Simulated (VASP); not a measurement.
# AgPt3 in VASP: single point with PBEsol

Aim: the single point of AgPt3 with PBEsol.

All numbers are computed with VASP 6.6.1; they aren't measurements. Logs are shortened: lines on timing, memory, paths and dates and some standing lists are left out, and cuts for length are marked.

## 1. The cell of the first run

The cell holds a slab with vacuum, 8 atoms: a = 2.772 Å, b = 2.772 Å, c = 34.066 Å, α = 90.00°, β = 90.00°, γ = 120.00°.

## 2. Single point, PBEsol

Input file INCAR:

```
PREC = Accurate
ENCUT = 520
EDIFF = 1E-6
ISMEAR = 1
SIGMA = 0.1
LREAL = False
LASPH = True
NELM = 100
ALGO = Normal
ISIF = 2
LWAVE = False
LCHARG = False
LDIPOL = True
IDIPOL = 3
DIPOL = 0.5 0.5 0.498
GGA = PS
NBANDS = 51
```

Input file KPOINTS:

```
Automatic mesh
0
Gamma
  12 12 1
```

Input file POSCAR:

```
AgPt3
1.0
    2.7718585823      0.0000000000      0.0000000000
   -1.3859292911      2.4004999479      0.0000000000
    0.0000000000      0.0000000000     34.0660652761
Pt Ag
6 2
Direct
    0.3333333333      0.6666666667      0.2641925308
    0.6666666667      0.3333333333      0.3306285291
    0.0000000000      0.0000000000      0.3970645274
    0.3333333333      0.6666666667      0.4635005257
    0.6666666667      0.3333333333      0.5300294557
    0.0000000000      0.0000000000      0.5972034467
    0.3333333333      0.6666666667      0.6661807697
    0.6666666667      0.3333333333      0.7361329538
```

Potentials or basis: VASP PAW PBE potentials, release 64 (Pt, Ag).

Command:

```console
cat potpaw_PBE.64/Pt/POTCAR potpaw_PBE.64/Ag/POTCAR > POTCAR
mpirun -np 1 vasp_std > vasp.out
```

OUTCAR:

```text
PREC = Accurate
   ENCUT = 520
   EDIFF = 1E-6
   ISMEAR = 1
   LREAL = False
   LASPH = True
   NELM = 100
   ISIF = 2
   GGA = PS

 ion  position               nearest neighbor table
   1  0.333  0.667  0.264-   2 2.77   2 2.77   2 2.77
   2  0.667  0.333  0.331-   1 2.77   3 2.77   1 2.77   3 2.77   3 2.77   1 2.77
   3  0.000  0.000  0.397-   2 2.77   4 2.77   4 2.77   2 2.77   2 2.77   4 2.77
   4  0.333  0.667  0.464-   3 2.77   3 2.77   3 2.77   5 2.77   5 2.77   5 2.77
   5  0.667  0.333  0.530-   4 2.77   4 2.77   4 2.77   6 2.79   6 2.79   6 2.79
   6  0.000  0.000  0.597-   5 2.79   5 2.79   5 2.79   7 2.84   7 2.84   7 2.84
   7  0.333  0.667  0.666-   6 2.84   6 2.84   6 2.84   8 2.87   8 2.87   8 2.87
   8  0.667  0.333  0.736-   7 2.87   7 2.87   7 2.87

  LATTYP: Found a hexagonal cell.
 ALAT       =     2.7718585823
 C/A-ratio  =    12.2899723289

  Lattice vectors:

 A1 = (   2.7718585823,   0.0000000000,   0.0000000000)
 A2 = (  -1.3859292911,   2.4004999479,   0.0000000000)
 A3 = (   0.0000000000,   0.0000000000,  34.0660652761)

Analysis of symmetry for initial positions (statically):
=====================================================================
 Subroutine PRICEL returns:
 Original cell was already a primitive cell.

 Routine SETGRP: Setting up the symmetry group for a
 hexagonal supercell.

 Subroutine GETGRP returns: Found  6 space group operations
 (whereof  6 operations were pure point group operations)
 out of a pool of 24 trial point group operations.

The static configuration has the point symmetry C_3v.

Analysis of symmetry for dynamics (positions and initial velocities):
=====================================================================
 Subroutine PRICEL returns:
 Original cell was already a primitive cell.

 Routine SETGRP: Setting up the symmetry group for a
 hexagonal supercell.

 Subroutine GETGRP returns: Found  6 space group operations
 (whereof  6 operations were pure point group operations)
 out of a pool of 24 trial point group operations.

The dynamic configuration has the point symmetry C_3v.

 Subroutine INISYM returns: Found  6 space group operations
 (whereof  6 operations are pure point group operations),
 and found     1 'primitive' translations

----------------------------------------------------------------------------------------

                                     Primitive cell

  volume of cell :     226.6704

  direct lattice vectors                    reciprocal lattice vectors
     2.771858582  0.000000000  0.000000000     0.360768766  0.208289944  0.000000000
    -1.385929291  2.400499948  0.000000000     0.000000000  0.416579888  0.000000000
     0.000000000  0.000000000 34.066065276     0.000000000  0.000000000  0.029354726

  length of vectors
     2.771858582  2.771858582 34.066065276     0.416579888  0.416579888  0.029354726

  position of ions in fractional coordinates (direct lattice)
     0.333333333  0.666666667  0.264192531
     0.666666667  0.333333333  0.330628529
     0.000000000  0.000000000  0.397064527
     0.333333333  0.666666667  0.463500526
     0.666666667  0.333333333  0.530029456
     0.000000000  0.000000000  0.597203447
     0.333333333  0.666666667  0.666180770
     0.666666667  0.333333333  0.736132954

  ion indices of the primitive-cell ions
   primitive index   ion index
                 1           1
                 2           2
                 3           3
                 4           4
                 5           5
                 6           6
                 7           7
                 8           8

----------------------------------------------------------------------------------------

 KPOINTS: Automatic mesh

Automatic generation of k-mesh.
 Grid dimensions read from file:
 generate k-points for:   12   12    1

 Generating k-lattice:

  Cartesian coordinates                     Fractional coordinates (reciprocal lattice)
     0.030064064  0.017357495  0.000000000     0.083333333 -0.000000000  0.000000000
     0.000000000  0.034714991  0.000000000     0.000000000  0.083333333  0.000000000
     0.000000000  0.000000000  0.029354726     0.000000000  0.000000000  1.000000000

  Length of vectors
     0.034714991  0.034714991  0.029354726

  Shift w.r.t. Gamma in fractional coordinates (k-lattice)
     0.000000000  0.000000000  0.000000000

 Subroutine IBZKPT returns following result:
 ===========================================

 Found     19 irreducible k-points:

 Following reciprocal coordinates:
            Coordinates               Weight
  0.000000  0.000000  0.000000      1.000000
  0.083333  0.000000  0.000000      6.000000
  0.166667  0.000000  0.000000      6.000000
  0.250000 -0.000000  0.000000      6.000000
  0.333333  0.000000  0.000000      6.000000
  0.416667  0.000000  0.000000      6.000000
[... 11 lines left out ...]
  0.333333  0.250000  0.000000     12.000000
  0.333333  0.333333  0.000000      2.000000
   k-points           NKPTS =     19   k-points in BZ     NKDIM =     19   number of bands    NBANDS=     51
   number of dos      NEDOS =    301   number of ions     NIONS =      8
   total plane-waves  NPLWV = 147456
   dimension x,y,z NGX =    24 NGY =   24 NGZ =  256
   dimension x,y,z NGXF=    48 NGYF=   48 NGZF=  512
   ions per type =               6   2
   NGX,Y,Z   is equivalent  to a cutoff of  14.39, 14.39, 12.49 a.u.
   NGXF,Y,Z  is equivalent  to a cutoff of  28.79, 28.79, 24.99 a.u.
 SYSTEM =  unknown system
   PREC   = accura    normal or accurate (medium, high low for compatibility)
   ISTART =      0    job   : 0-new  1-cont  2-samecut
   ICHARG =      2    charge: 1-file 2-atom 10-const
   ISPIN  =      1    spin polarized calculation?
   LNONCOLLINEAR =      F non collinear calculations
   LSORBIT =      F    spin-orbit coupling
   LASPH  =      T    aspherical Exc in radial PAW
   ENCUT  =  520.0 eV  38.22 Ry    6.18 a.u.   5.15  5.15 63.34*2*pi/ulx,y,z
   NELM   =    100;   NELMIN=  2; NELMDL= -5     # of ELM steps
   EDIFF  = 0.1E-05   stopping-criterion for ELM
   LREAL  =      F    real-space projection
   EDIFFG = 0.1E-04   stopping-criterion for IOM
   NSW    =      0    number of steps for IOM
   IBRION =     -1    ionic relax: 0-MD 1-quasi-New 2-CG
   NFREE  =      0    steps in history (QN), initial steepest desc. (CG)
   ISIF   =      2    stress and relaxation
   ISYM   =      2    0-nonsym 1-usesym 2-fastsym
   POTIM  = 0.5000    time-step for ionic-motion
   TEBEG  =    0.0;   TEEND  =   0.0 temperature during run
   PSTRESS=    0.0 pullay stress
   NELECT =      82.0000    total number of electrons
   NUPDOWN=      -1.0000    fix difference up-down
   EMIN   =  10.00;   EMAX   =-10.00  energy-range for DOS
   EFERMI =   0.00;   METHOD = LEGACY
   ISMEAR =     1;   SIGMA  =   0.10  broadening in eV -4-tet -1-fermi 0-gaus
   EFERMI_NEDOS =   21; number of points for ismear=-14 and -15
   IALGO  =     38    algorithm
   IMIX   =      4    mixing-type and parameters
     AMIX     =   0.40;   BMIX     =  1.00
     AMIX_MAG =   1.60;   BMIX_MAG =  1.00
  volume/ion in A,a.u.               =      28.33       191.21
  Fermi-wavevector in a.u.,A,eV,Ry     =   1.166490  2.204347 18.513448  1.360700
  Thomas-Fermi vector in A             =   2.303003
   LORBIT       =      0    0 simple, 1 ext, 2 COOP (PROOUT), +10 PAW based schemes
   GGA     = PS    functional components
   LHFCALC =     F    Hartree Fock is set to
   AEXX    =    0.0000 exact exchange contribution
   IVDW    =     0    specifies the selected vdW correction
   LEPSILON=     F    determine dielectric tensor
   LRPA    =     F    only Hartree local field effects (RPA)
 non-spin polarized calculation
 Methfessel and Paxton  Order N= 1 SIGMA  =   0.10
  energy-cutoff  :      520.00
  volume of cell :      226.67
 maximum number of plane-waves:      6141
 NGX is ok and might be reduce to    24
   NGX = 11   NGY = 11   NGZ =127

 dipolmoment           0.000000      0.000000      0.020421 electrons x Angstroem

 number of electron      82.0000001 magnetization

 dipolmoment           0.000000      0.000000     -0.039025 electrons x Angstroem

 Free energy of the ion-electron system (eV)
  ---------------------------------------------------
  ext. energy  EPLUGINS =         0.00000000
  ---------------------------------------------------
  free energy    TOTEN  =       -47.24354881 eV

  energy without entropy =      -47.24571309  energy(sigma->0) =      -47.24427024

 E-fermi :   3.2246     XC(G=0):  -7.7669

 val. band max:        3.2115844005   @ k =   0.4167   0.0833   0.0000
 cond. band min:       3.2259461149   @ k =   0.0000   0.0000   0.0000
 fundamental gap:      0.0143617143
 Fermi energy:         3.2245854920

 k-point     1 :       0.0000    0.0000    0.0000
  band No.  band energies     occupation
      1      -6.8211      2.00000
      2      -6.1598      2.00000
      3      -5.3393      2.00000
      4      -4.5923      2.00000
      5      -4.1926      2.00000
      6      -3.9222      2.00000
[... 43 lines left out ...]
     50       7.6948      0.00000
     51       8.5731      0.00000

 k-point     2 :       0.0833    0.0000    0.0000
  band No.  band energies     occupation
      1      -6.5759      2.00000
      2      -5.9212      2.00000
      3      -5.1058      2.00000
      4      -4.3583      2.00000
      5      -3.9640      2.00000
      6      -3.6885      2.00000
[... 43 lines left out ...]
     50       7.8588      0.00000
     51       8.7158      0.00000

 k-point     3 :       0.1667    0.0000    0.0000
  band No.  band energies     occupation
      1      -5.8861      2.00000
      2      -5.2639      2.00000
      3      -4.4836      2.00000
      4      -3.7546      2.00000
      5      -3.3785      2.00000
      6      -3.1220      2.00000
[... 43 lines left out ...]
     50       8.3368      0.00000
     51       9.1062      0.00000
[... 757 lines left out ...]
 k-point    18 :       0.3333    0.2500    0.0000
  band No.  band energies     occupation
      1      -2.8790      2.00000
      2      -2.7751      2.00000
      3      -2.6421      2.00000
      4      -2.4928      2.00000
      5      -2.3763      2.00000
      6      -2.3210      2.00000
[... 43 lines left out ...]
     50       9.3561      0.00000
     51       9.7463      0.00000

 k-point    19 :       0.3333    0.3333    0.0000
  band No.  band energies     occupation
      1      -2.5237      2.00000
      2      -2.4989      2.00000
      3      -2.4944      2.00000
      4      -2.3911      2.00000
      5      -2.2854      2.00000
      6      -2.2299      2.00000
[... 43 lines left out ...]
     50       9.5241      0.00000
     51       9.7811      0.00000

------------------------ aborting loop because EDIFF is reached ----------------------------------------

 vacuum level on the upper side and lower side of the slab       (xc-potential included)        -0.781         0.268

  FORCE on cell =-STRESS in cart. coord.  units (eV):
  Direction    XX          YY          ZZ          XY          YZ          ZX
  --------------------------------------------------------------------------------------
  -------------------------------------------------------------------------------------
  Total       -2.7456268     -2.7456268     -0.5447007     -0.0000000     -0.0000000      0.0000000
  in kB      -19.4069523    -19.4069523     -3.8501153     -0.0000000     -0.0000000      0.0000000
  external PRESSURE =     -14.2213399 kB  Pullay stress =       0.0000000 kB

 VOLUME and BASIS-vectors are now :
 -----------------------------------------------------------------------------
  energy-cutoff  :      520.00
  volume of cell :      226.67
      direct lattice vectors                 reciprocal lattice vectors
     2.771858582  0.000000000  0.000000000     0.360768766  0.208289944  0.000000000
    -1.385929291  2.400499948  0.000000000     0.000000000  0.416579888  0.000000000
     0.000000000  0.000000000 34.066065276     0.000000000  0.000000000  0.029354726

 POSITION                                       TOTAL-FORCE (eV/Angst)
 -----------------------------------------------------------------------------------
     -0.00000      1.60033      9.00000        -0.000000      0.000000     -0.075045
      1.38593      0.80017     11.26321        -0.000000      0.000000      0.207758
      0.00000      0.00000     13.52643        -0.000000      0.000000     -0.034019
     -0.00000      1.60033     15.78964         0.000000      0.000000     -0.084934
      1.38593      0.80017     18.05602         0.000000      0.000000     -0.009182
      0.00000      0.00000     20.34437         0.000000      0.000000      0.012426
     -0.00000      1.60033     22.69416         0.000000     -0.000000     -0.011714
      1.38593      0.80017     25.07715         0.000000      0.000000     -0.005289
 -----------------------------------------------------------------------------------
    total drift:                                0.000000     -0.000000     -0.001098

  FREE ENERGIE OF THE ION-ELECTRON SYSTEM (eV)
  ---------------------------------------------------
  free  energy   TOTEN  =       -47.2435488094 eV

  energy  without entropy=      -47.2457130908  energy(sigma->0) =      -47.24427024

 vacuum level on the upper side and lower side of the slab         7.782         8.850
```

Wall time 17 min (1 thread of Intel Xeon 6975P-C (Granite Rapids), shared host); peak memory 0.5 GiB.

What came out:

```yaml
Free_energy: -47.2435 eV
Largest_force: 0.208 eV/Å
Band_gap_on_the_k_mesh: zero (bands 41 and 42 overlap by 5.23 eV)
```

Forces on the atoms (eV/Å):
```
Pt   0.000  0.000 -0.075
Pt   0.000  0.000  0.208
Pt   0.000  0.000 -0.034
Pt   0.000  0.000 -0.085
Pt   0.000  0.000 -0.009
Pt   0.000  0.000  0.012
Ag   0.000  0.000 -0.012
Ag   0.000  0.000 -0.005
```

Levels at points of the mesh, in eV from the Fermi level:
```
           k point  band 37  band 38  band 39  band 40  band 41  band 42  band 43  band 44
(0.00, 0.00, 0.00)    -1.65    -1.58    -1.58    -1.31    -1.31    -0.84    -0.84    -0.35
(0.50, 0.00, 0.00)     0.22     0.25     0.34     0.44     0.61     1.18     1.65     1.93
```

Caveat: the PAW data sets were made with another functional, which shifts forces and pressure a little; spin-orbit coupling is left out, which moves the levels of the heavy elements.
